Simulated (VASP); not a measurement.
```xyz
2
Lattice="0.0000 3.2022 3.2022 3.1702 0.0000 3.2022 3.1702 3.2022 0.0000" Properties=species:S:1:pos:R:3 pbc="T T T"
Sn     0.0000     0.0000     0.0000
Te     3.1702     3.2022     3.2022
```

All values below come from PBE GGA, VASP's PBE PAW potentials (set 64) (plane waves; VASP). Run with 480 eV cut-off, 8×8×8 Γ-centred mesh, Gaussian smearing of 0.050 eV, potentials Sn_d Te.

**Question.** Give the stress tensor in GPa (positive for a compressed cell).

**Answer.** 
```
1.33  0.00  0.00
0.00  0.15  0.00
0.00  0.00  0.15
```
The pressure is its mean diagonal, 0.54 GPa.

The compound is SnTe in the rock salt structure, which distorts at low temperature. This cell was strained or had an atom moved on purpose.
